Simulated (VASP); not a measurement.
Level of theory: PBE GGA, VASP's PBE PAW potentials (set 64) (plane waves; VASP 6.6.1).

VASP ran on this input.

**POSCAR**
```
FeS
11.5260
  0.2988894673   0.0000000000   0.0000000000
 -0.1494447336   0.2588459136   0.0000000000
  0.0000000000   0.0000000000   0.5000000000
Fe S
2 2
Cartesian
  0.0000000000   0.0000000000   0.0000000000
  0.0000000000   0.0000000000   0.2500000000
 -0.0000001494   0.1725640287   0.1250000000
  0.1494448831   0.0862818849   0.3750000000
```

KPOINTS:
```
Automatic mesh
0
Gamma
6 6 3
0 0 0
```

**INCAR**
```
SYSTEM = FeS
PREC = Accurate
ENCUT = 300
EDIFF = 1E-6
NELM = 100
ALGO = Normal
LREAL = .FALSE.
LASPH = .TRUE.
ISMEAR = 0
SIGMA = 0.136
GGA = PE
LMAXMIX = 4
LWAVE = .FALSE.
LCHARG = .FALSE.
ISIF = 2
ISPIN = 2
MAGMOM = 4.0 4.0 0.0 0.0
LORBIT = 11
```

POTCAR, in this order: Fe S (PBE.64 set). Program: vasp_std.

Output

OSZICAR:
```
       N       E                     dE             d eps       ncg     rms          rms(c)
DAV:   1     0.152737836902E+03    0.15274E+03   -0.89613E+03  1232   0.880E+02
DAV:   2    -0.141578656963E+02   -0.16690E+03   -0.15714E+03  1250   0.249E+02
DAV:   3    -0.280189012886E+02   -0.13861E+02   -0.13327E+02  1556   0.778E+01
DAV:   4    -0.285102465668E+02   -0.49135E+00   -0.48955E+00  1554   0.166E+01
DAV:   5    -0.285281620415E+02   -0.17915E-01   -0.17903E-01  1688   0.278E+00    0.215E+01
DAV:   6    -0.278373899603E+02    0.69077E+00   -0.32606E+01  1658   0.840E+01    0.263E+01
DAV:   7    -0.253970136320E+02    0.24404E+01   -0.11926E+01  1512   0.602E+01    0.930E+00
DAV:   8    -0.254889789566E+02   -0.91965E-01   -0.11776E+00  1482   0.742E+00    0.465E+00
DAV:   9    -0.254590975396E+02    0.29881E-01   -0.91487E-02  1826   0.396E+00    0.877E-01
DAV:  10    -0.254656871122E+02   -0.65896E-02   -0.22115E-02  1534   0.123E+00    0.474E-01
DAV:  11    -0.254660915151E+02   -0.40440E-03   -0.20269E-03  1666   0.425E-01    0.228E-01
DAV:  12    -0.254660957341E+02   -0.42191E-05   -0.73918E-04  1708   0.348E-01    0.131E-01
DAV:  13    -0.254661331101E+02   -0.37376E-04   -0.24627E-04  1528   0.958E-02    0.464E-02
DAV:  14    -0.254661380637E+02   -0.49536E-05   -0.22780E-05  1620   0.572E-02    0.251E-02
DAV:  15    -0.254661406952E+02   -0.26316E-05   -0.10905E-05  1400   0.301E-02    0.109E-02
DAV:  16    -0.254661407866E+02   -0.91405E-07   -0.36164E-06   958   0.136E-02
   1 F= -.25466141E+02 E0= -.25437527E+02  d E =-.572277E-01  mag=     5.8668
```

**OUTCAR**
```
------------------------ aborting loop because EDIFF is reached ----------------------------------------
  FORCE on cell =-STRESS in cart. coord.  units (eV):
  Direction    XX          YY          ZZ          XY          YZ          ZX
  --------------------------------------------------------------------------------------
  Total       -1.8798045     -1.8798051     -1.6900242      0.0000000      0.0000000      0.0000000
  in kB      -50.8470191    -50.8470356    -45.7136326      0.0000000      0.0000000      0.0000000
  external PRESSURE =     -49.1358958 kB  Pullay stress =       0.0000000 kB
  volume of cell :       59.23
      direct lattice vectors                 reciprocal lattice vectors
     3.445000000  0.000000000  0.000000000     0.290275762  0.167590762  0.000000000
    -1.722500000  2.983458000  0.000000000     0.000000000  0.335181524  0.000000000
     0.000000000  0.000000000  5.763000000     0.000000000  0.000000000  0.173520736
 POSITION                                       TOTAL-FORCE (eV/Angst)
 -----------------------------------------------------------------------------------
      0.00000      0.00000      0.00000         0.000000      0.000000     -0.000000
      0.00000      0.00000      2.88150         0.000000      0.000000     -0.000000
     -0.00000      1.98897      1.44075         0.000000      0.000000      0.000000
      1.72250      0.99449      4.32225        -0.000000      0.000000      0.000000
 -----------------------------------------------------------------------------------
    total drift:                                0.000000      0.000000      0.000000
  FREE ENERGIE OF THE ION-ELECTRON SYSTEM (eV)
  ---------------------------------------------------
  free  energy   TOTEN  =       -25.4661407866 eV

  energy  without entropy=      -25.4089130454  energy(sigma->0) =      -25.43752692

 total charge

# of ion       s       p       d       tot
------------------------------------------
    1        0.318   0.381   6.206   6.905
    2        0.318   0.381   6.206   6.905
    3        1.335   2.354   0.000   3.689
    4        1.335   2.354   0.000   3.689
--------------------------------------------------
tot          3.307   5.470  12.411  21.188

 magnetization (x)

# of ion       s       p       d       tot
------------------------------------------
    1        0.031   0.029   2.699   2.759
    2        0.031   0.029   2.699   2.759
    3        0.034   0.072   0.000   0.106
    4        0.034   0.072   0.000   0.106
--------------------------------------------------
tot          0.130   0.202   5.398   5.730
```
(Selected blocks of OUTCAR.)

### OUTCAR
```
 val. band max:        6.6483787608   @ k =   0.3333   0.1667   0.0000

 cond. band min:       6.6575307227   @ k =   0.3333  -0.0000   0.0000


 Fermi energy:         6.6495659438

 spin component 1

 k-point     1 :       0.0000    0.0000    0.0000
  band No.  band energies     occupation
      1      -8.7603      1.00000
      2      -7.0492      1.00000
      3      -1.0578      1.00000
      4       1.6665      1.00000
      5       1.6665      1.00000
      6       2.7789      1.00000
      7       3.5376      1.00000
      8       3.5376      1.00000
      9       3.7025      1.00000
     10       3.7025      1.00000
     11       4.4649      1.00000
     12       4.4649      1.00000
     13       4.8831      1.00000
     14       5.0571      1.00000
     15       5.0571      1.00000
     16       5.1319      1.00000
     17       7.6611      0.00000
     18       7.6611      0.00000
     19      10.1403      0.00000
     20      10.4711      0.00000
     21      13.5728      0.00000
     22      13.5728      0.00000

 k-point     2 :       0.1667    0.0000    0.0000
  band No.  band energies     occupation
      1      -8.4469      1.00000
      2      -6.9403      1.00000
      3      -0.6514      1.00000
      4       1.4565      1.00000
      5       1.7017      1.00000
      6       2.3466      1.00000
      7       2.8058      1.00000
      8       3.1039      1.00000
      9       3.3445      1.00000
     10       3.6663      1.00000
     11       4.3153      1.00000
     12       4.4573      1.00000
     13       4.5891      1.00000
     14       5.0895      1.00000
     15       5.1285      1.00000
     16       5.8652      1.00000
     17       6.5551      0.83696
     18       7.4866      0.00000
     19      11.4103      0.00000
     20      11.6991      0.00000
     21      13.4483      0.00000
     22      13.7623      0.00000

 k-point     3 :       0.3333   -0.0000    0.0000
...
```

At this cut-off the stress carries a Pulay error, which pulls relaxed volumes low. The moments were started parallel, and other spin orders were not tried in this run.

The structure comes from a measured FeS entry (P6_3/mmc) of the Crystallography Open Database, whose conditions weren't checked. The cell was not relaxed at this level. The k-mesh is coarse (spacing up to 0.36 per Å, 2π included), so the numbers may not be converged in it.
